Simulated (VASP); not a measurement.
Output of a VASP run:

File OSZICAR:
```
       N       E                     dE             d eps       ncg     rms          rms(c)
DAV:   1     0.120694593255E+04    0.12069E+04   -0.70598E+04   992   0.103E+03
DAV:   2     0.474720975581E+02   -0.11595E+04   -0.11299E+04  1168   0.266E+02
DAV:   3    -0.451058073100E+02   -0.92578E+02   -0.91816E+02  1132   0.744E+01
DAV:   4    -0.473744668962E+02   -0.22687E+01   -0.22648E+01  1152   0.114E+01
DAV:   5    -0.474098211753E+02   -0.35354E-01   -0.35341E-01  1112   0.165E+00    0.177E+01
DAV:   6    -0.448393452276E+02    0.25705E+01   -0.50272E+00  1072   0.919E+00    0.152E+01
DAV:   7    -0.447130788852E+02    0.12627E+00   -0.32211E+00  1048   0.450E+00    0.298E+00
DAV:   8    -0.446224906056E+02    0.90588E-01   -0.57910E-01  1048   0.310E+00    0.217E+00
DAV:   9    -0.446213826643E+02    0.11079E-02   -0.53577E-02  1088   0.747E-01    0.447E-01
DAV:  10    -0.446209180083E+02    0.46466E-03   -0.66902E-03  1056   0.326E-01    0.121E-01
DAV:  11    -0.446209853202E+02   -0.67312E-04   -0.59406E-04  1088   0.750E-02    0.768E-02
DAV:  12    -0.446210256705E+02   -0.40350E-04   -0.36105E-05  1144   0.167E-02    0.491E-02
DAV:  13    -0.446210380108E+02   -0.12340E-04   -0.23273E-05  1056   0.164E-02    0.174E-02
DAV:  14    -0.446210388060E+02   -0.79519E-06   -0.26511E-06   720   0.482E-03
   1 F= -.44621039E+02 E0= -.44621039E+02  d E =-.129542E-13
```

File OUTCAR:
```
------------------------ aborting loop because EDIFF is reached ----------------------------------------
  FORCE on cell =-STRESS in cart. coord.  units (eV):
  Direction    XX          YY          ZZ          XY          YZ          ZX
  --------------------------------------------------------------------------------------
  Total        0.5367518      0.5367518      1.1735350      0.0000001      0.0000000     -0.0000000
  in kB        0.9186664      0.9186665      2.0085396      0.0000001      0.0000000     -0.0000000
  external PRESSURE =       1.2819575 kB  Pullay stress =       0.0000000 kB
  volume of cell :      936.11
      direct lattice vectors                 reciprocal lattice vectors
     4.300577000  0.000000000  0.000000000     0.232526938  0.134249456  0.000000000
    -2.150288000  3.724409000  0.000000000     0.000000000  0.268498975  0.000000000
     0.000000000  0.000000000 58.444295000     0.000000000  0.000000000  0.017110310
  FREE ENERGIE OF THE ION-ELECTRON SYSTEM (eV)
  ---------------------------------------------------
  free  energy   TOTEN  =       -44.6210388060 eV

  energy  without entropy=      -44.6210388060  energy(sigma->0) =      -44.62103881
```
(Selected blocks of OUTCAR.)

File POSCAR:
```
CdI2
1
    4.3005770000     0.0000000000     0.0000000000
   -2.1502880000     3.7244090000     0.0000000000
    0.0000000000     0.0000000000    58.4442950000
Cd I
8 16
Direct
  0.0000000000   0.0000000000   0.5000000000
  0.0000000000   0.0000000000   0.7500000000
  0.0000000000   0.0000000000   0.2500000000
  0.3333330000   0.6666670000   0.3750000000
  0.6666670000   0.3333330000   0.6250000000
  0.0000000000   0.0000000000   0.0000000000
  0.3333330000   0.6666670000   0.1250000000
  0.6666670000   0.3333330000   0.8750000000
  0.0000000000   0.0000000000   0.5954000000
  0.0000000000   0.0000000000   0.4046000000
  0.6666670000   0.3333330000   0.9705000000
  0.3333330000   0.6666670000   0.0295000000
  0.6666670000   0.3333330000   0.3454000000
  0.3333330000   0.6666670000   0.6546000000
  0.0000000000   0.0000000000   0.1546000000
  0.0000000000   0.0000000000   0.8454000000
  0.3333330000   0.6666670000   0.7795000000
  0.6666670000   0.3333330000   0.2205000000
  0.3333330000   0.6666670000   0.5295000000
  0.6666670000   0.3333330000   0.4705000000
  0.3333330000   0.6666670000   0.9046000000
  0.6666670000   0.3333330000   0.0954000000
  0.6666670000   0.3333330000   0.7205000000
  0.3333330000   0.6666670000   0.2795000000
```

Q: Write an INCAR and KPOINTS that could have produced this output.

A: One answer among several that fit: the input of the run itself, PBE GGA, plane waves, VASP's PBE PAW potentials (set 64).

KPOINTS:
```
kpoints
0
G
 3 3 1
0.5 0.5 0.5
```

INCAR:
```
# general
SYSTEM  = CdI2
PREC    = Accurate
ENCUT   = 345
LREAL   = Auto   # projection in real space or not
LASPH   = .TRUE.   # aspherical one-centre terms

# electronic loop
EDIFF   = 1E-6
NELM    = 100   # most electronic steps
ALGO    = Normal   # blocked Davidson
LMAXMIX = 4

# smearing
ISMEAR  = 0
SIGMA   = 0.05   # width (eV)

# functional
GGA     = PE   # PBE

# ions
ISIF    = 2   # forces and stress, cell fixed

# output
LWAVE   = .FALSE.
LCHARG  = .FALSE.
```

POTCAR, in this order: Cd I (PBE.64 set). Program: vasp_std.

At this cut-off the stress carries a Pulay error, which pulls relaxed volumes low.

The structure comes from a computed database's CdI2 entry; how it stands against other phases isn't given here. The cell was not relaxed at this level. The k-mesh is coarse (spacing up to 0.56 per Å, 2π included), so the numbers may not be converged in it. The run is one of a series of settings (ENCUT = 345 against the base run), some of them coarse on purpose.
